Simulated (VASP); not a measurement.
Computed with PBEsol GGA, VASP's PBE PAW potentials (set 64) (plane waves; VASP 6.6.1).

VASP input:

### KPOINTS
```
kpoints
0
Gamma
5 5 9
```

**INCAR**
```
# general
SYSTEM   =  Be4S3Te
PREC     =  Accurate
ENCUT    =  400
LREAL    =  .FALSE.
LASPH    =  .TRUE.

# electronic loop
EDIFF    =  1E-7
NELM     =  100
ALGO     =  Normal
LMAXMIX  =  4

# smearing
ISMEAR   =  -5

# functional
GGA      =  PS

# ions
ISIF     =  2

# output
LWAVE    =  .FALSE.
LCHARG   =  .TRUE.
LORBIT   =  11
NEDOS    =  601

# other
LEFG     =  .TRUE.
```

POSCAR:
```
Be4S3Te
1
    0.0005331786     5.0511692370     5.0368802461
    5.0511692370     0.0005331786     5.0368802461
    2.5258512079     2.5258512079    -0.0000000000
Be Te S
4 1 3
Direct
  0.9802264516   0.9802264516   0.0395470969
  0.9894928972   0.5280398088   0.9824672940
  0.5280398088   0.9894928972   0.9824672940
  0.5016950994   0.5016950994   0.9966098013
  0.1256345522   0.1256345522   0.2487308956
  0.1240003029   0.6252334519   0.2507662452
  0.6252334519   0.1240003029   0.2507662452
  0.6256774361   0.6256774361   0.2486451278
```

POTCAR, in this order: Be Te S (PBE.64 set). Program: vasp_std.

What VASP printed:

### OUTCAR
```
 ion  position               nearest neighbor table
   1  0.980  0.980  0.040-   6 2.07   7 2.07   5 2.31   5 2.31
   2  0.989  0.528  0.982-   8 2.12   6 2.14   6 2.14   5 2.34
   3  0.528  0.989  0.982-   8 2.12   7 2.14   7 2.14   5 2.34
   4  0.502  0.502  0.997-   8 2.18   8 2.18   6 2.20   7 2.20
   5  0.126  0.126  0.249-   1 2.31   1 2.31   2 2.34   3 2.34
   6  0.124  0.625  0.251-   1 2.07   2 2.14   2 2.14   4 2.20
   7  0.625  0.124  0.251-   1 2.07   3 2.14   3 2.14   4 2.20
   8  0.626  0.626  0.249-   2 2.12   3 2.12   4 2.18   4 2.18
  LATTYP: Found a base centered orthorhombic cell.
 ALAT       =     7.1426780124
 B/A-ratio  =     1.4103618383
 C/A-ratio  =     0.5001055666
 Subroutine PRICEL returns:
 Original cell was already a primitive cell.
 Subroutine GETGRP returns: Found  4 space group operations
The static configuration has the point symmetry C_2v.
The dynamic configuration has the point symmetry C_2v.
 Subroutine INISYM returns: Found  4 space group operations
 Subroutine IBZKPT returns following result:
 Found     69 irreducible k-points:

 Following reciprocal coordinates:
            Coordinates               Weight
  0.000000  0.000000  0.000000      1.000000
  0.200000 -0.000000  0.000000      4.000000
  0.400000  0.000000  0.000000      4.000000
  0.200000  0.200000  0.000000      2.000000
  0.400000  0.200000  0.000000      4.000000
 -0.400000  0.200000  0.000000      4.000000
 -0.200000  0.200000  0.000000      2.000000
  0.400000  0.400000  0.000000      2.000000
 -0.400000  0.400000  0.000000      2.000000
 -0.000000 -0.000000  0.111111      2.000000
  0.200000 -0.000000  0.111111      4.000000
  0.400000  0.000000  0.111111      4.000000
 -0.400000 -0.000000  0.111111      4.000000
 -0.200000  0.000000  0.111111      4.000000
  0.200000  0.200000  0.111111      2.000000
  0.400000  0.200000  0.111111      4.000000
...
```

### OSZICAR
```
       N       E                     dE             d eps       ncg     rms          rms(c)
DAV:   1     0.119876119311E+03    0.11988E+03   -0.11393E+04  2898   0.106E+03
DAV:   2    -0.296397451052E+02   -0.14952E+03   -0.14233E+03  4080   0.197E+02
DAV:   3    -0.397403113905E+02   -0.10101E+02   -0.10044E+02  3647   0.587E+01
DAV:   4    -0.399524759952E+02   -0.21216E+00   -0.21177E+00  3793   0.103E+01
DAV:   5    -0.399573797933E+02   -0.49038E-02   -0.49017E-02  3621   0.150E+00    0.102E+01
DAV:   6    -0.393578983360E+02    0.59948E+00   -0.65615E-01  3531   0.395E+00    0.653E+00
DAV:   7    -0.391744133066E+02    0.18349E+00   -0.58082E-01  3639   0.384E+00    0.151E+00
DAV:   8    -0.391727855358E+02    0.16278E-02   -0.43437E-02  3581   0.126E+00    0.630E-01
DAV:   9    -0.391729120204E+02   -0.12648E-03   -0.71827E-03  3588   0.480E-01    0.166E-01
DAV:  10    -0.391730007180E+02   -0.88698E-04   -0.58790E-04  3536   0.150E-01    0.886E-02
DAV:  11    -0.391730208237E+02   -0.20106E-04   -0.81437E-05  3639   0.604E-02    0.398E-02
DAV:  12    -0.391730397378E+02   -0.18914E-04   -0.35130E-05  3656   0.353E-02    0.153E-02
DAV:  13    -0.391730402055E+02   -0.46768E-06   -0.27366E-06  4084   0.120E-02    0.726E-03
DAV:  14    -0.391730404808E+02   -0.27531E-06   -0.32900E-06  3607   0.962E-03    0.320E-03
DAV:  15    -0.391730404209E+02    0.59893E-07   -0.33519E-07  3490   0.411E-03
   1 F= -.39173040E+02 E0= -.39173040E+02  d E =0.000000E+00
```

**OUTCAR**
```
------------------------ aborting loop because EDIFF is reached ----------------------------------------
  FORCE on cell =-STRESS in cart. coord.  units (eV):
  Direction    XX          YY          ZZ          XY          YZ          ZX
  --------------------------------------------------------------------------------------
  Total        0.0083543      0.0083543      0.0397305     -0.0265907     -0.0000000     -0.0000000
  in kB        0.1041541      0.1041541      0.4953235     -0.3315088     -0.0000000     -0.0000000
  external PRESSURE =       0.2345439 kB  Pullay stress =       0.0000000 kB
  volume of cell :      128.51
      direct lattice vectors                 reciprocal lattice vectors
     0.000533179  5.051169237  5.036880246    -0.098997432  0.098997432  0.099267796
     5.051169237  0.000533179  5.036880246     0.098997432 -0.098997432  0.099267796
     2.525851208  2.525851208  0.000000000     0.197953070  0.197953070 -0.198535592
 POSITION                                       TOTAL-FORCE (eV/Angst)
 -----------------------------------------------------------------------------------
      5.05170      5.05170      9.87457        -0.000000     -0.000000      0.000314
      5.14931      7.47994      7.64363        -0.004839      0.004839      0.002729
      7.47994      5.14931      7.64363         0.004839     -0.004839      0.002729
      5.05170      5.05170      5.05396        -0.000000     -0.000000      0.007965
      1.26293      1.26293      1.26561         0.000000      0.000000     -0.006572
      3.79162      1.26008      3.77380        -0.008733      0.008733     -0.006846
      1.26008      3.79162      3.77380         0.008733     -0.008733     -0.006846
      3.78878      3.78878      6.30292        -0.000000     -0.000000      0.006527
 -----------------------------------------------------------------------------------
    total drift:                                0.000001      0.000001      0.000001
  FREE ENERGIE OF THE ION-ELECTRON SYSTEM (eV)
  ---------------------------------------------------
  free  energy   TOTEN  =       -39.1730404209 eV

  energy  without entropy=      -39.1730404209  energy(sigma->0) =      -39.17304042

 total charge

# of ion       s       p       d       tot
------------------------------------------
    1        0.403   0.715   0.000   1.118
    2        0.378   0.629   0.000   1.007
    3        0.378   0.629   0.000   1.007
    4        0.351   0.540   0.000   0.891
    5        1.336   2.252   0.042   3.629
    6        1.301   2.473   0.000   3.774
    7        1.301   2.473   0.000   3.774
    8        1.300   2.467   0.000   3.767
--------------------------------------------------
tot          6.747  12.179   0.042  18.968

 Electric field gradients after diagonalization (V/A^2)
 (convention: |V_zz| > |V_xx| > |V_yy|)
----------------------------------------------------------------------
 ion       V_xx      V_yy      V_zz     asymmetry (V_yy - V_xx)/ V_zz
----------------------------------------------------------------------
   1       0.654     0.311    -0.965       0.355
   2      -0.203    -0.151     0.354       0.147
   3      -0.203    -0.151     0.354       0.147
   4       0.266     0.053    -0.318       0.670
   5      40.510    22.544   -63.054       0.285
   6      20.266     7.594   -27.860       0.455
   7      20.266     7.594   -27.860       0.455
   8      15.454     7.434   -22.888       0.350
```
(Selected blocks of OUTCAR.)

**OUTCAR**
```
 val. band max:        5.7459559511   @ k =   0.0000   0.0000   0.0000

 cond. band min:       6.9684128497   @ k =   0.0000   0.0000   0.0000


 Fermi energy:         5.7817852677

 k-point     1 :       0.0000    0.0000    0.0000
  band No.  band energies     occupation
      1      -9.0589      2.00000
      2      -7.8604      2.00000
      3      -7.6276      2.00000
      4      -5.7456      2.00000
      5      -1.4534      2.00000
      6      -1.1864      2.00000
      7      -0.5726      2.00000
      8       1.5643      2.00000
      9       1.6331      2.00000
     10       2.7559      2.00000
     11       3.0798      2.00000
     12       3.1749      2.00000
     13       3.3106      2.00000
     14       4.8960      2.00000
     15       4.9728      2.00000
     16       5.7460      2.00000
     17       6.9684      0.00000
     18       8.4711      0.00000
     19       8.7523      0.00000
     20       8.8469      0.00000
     21       9.5257      0.00000

 k-point     2 :       0.2000   -0.0000    0.0000
  band No.  band energies     occupation
      1      -8.9663      2.00000
      2      -7.9533      2.00000
      3      -7.6670      2.00000
      4      -5.8450      2.00000
      5      -1.2258      2.00000
      6      -0.8045      2.00000
      7      -0.3800      2.00000
      8       1.3515      2.00000
      9       1.6611      2.00000
     10       2.6258      2.00000
     11       2.6812      2.00000
     12       3.1583      2.00000
     13       3.2484      2.00000
     14       4.0656      2.00000
     15       4.8116      2.00000
     16       5.6056      2.00000
     17       7.3904      0.00000
     18       8.7240      0.00000
     19       9.0445      0.00000
     20       9.1268      0.00000
     21       9.7536      0.00000

 k-point     3 :       0.4000    0.0000    0.0000
  band No.  band energies     occupation
      1      -8.7283      2.00000
      2      -8.2377      2.00000
      3      -7.6831      2.00000
...
```

Unless said otherwise, spin-orbit coupling is left out, though it shifts the bands of the heavy elements here.

The structure was generated: Be4S3Te was put into an ordered model structure (Amm2), which need not be its known phase. It was relaxed first. The band edges printed are the extremes on the 5×5×9 mesh, which has no points on the zone boundary, so the gap between them is too wide and its place at Γ isn't settled.
